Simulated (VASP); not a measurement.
Consider the following.

```
CELL_PARAMETERS angstrom
     -1.75873     1.75873     1.75873
      1.75873    -1.75873     1.75873
      1.75873     1.75873    -1.75873
ATOMIC_POSITIONS crystal
  Rb 0.00000 0.00000 0.00000
```

All values below come from PBEsol GGA, VASP's PBE PAW potentials (set 64) (plane waves; VASP). Run with 500 eV cut-off, 15×15×15 Γ-centred mesh, first-order Methfessel-Paxton smearing of 0.10 eV, potentials Rb_sv.

Energy and stress use the plane-wave basis of the starting cell.

### Question
The ions, cell shape and volume at an external pressure of 45.0 GPa are relaxed. Give the cell that the relaxation ends in.

### Answer

```
CELL_PARAMETERS angstrom
     -1.66586     1.66586     1.66586
      1.66586    -1.66586     1.66586
      1.66586     1.66586    -1.66586
ATOMIC_POSITIONS crystal
  Rb 0.00000 0.00000 0.00000
```
Space group Im-3m (229), at a tolerance of 0.03 Å.

### Question
How do energy and volume change from the first to the last step?

### Answer
The energy (σ→0) changes by +734.1 meV/atom and the volume by -15.0 %, in 6 ionic steps.

```tsv
step	E(σ→0) (eV)	max force (eV/Å)	pressure (GPa)	volume (Å³)
1	1.5260	0.000	29.94	21.76
2	3.1772	0.000	74.78	15.93
3	2.2523	0.000	44.79	18.52
4	2.2696	0.000	45.24	18.46
5	2.2507	0.000	44.69	18.53
6	2.2601	0.000	45.02	18.49
```

The crystal is the element Rb, held in the bcc structure. This is hypothetical at such a pressure: real rubidium leaves bcc for other phases at much lower pressure. This run relaxes it under an external pressure of 45 GPa. Symmetry was kept, so distortions that lower it aren't found.
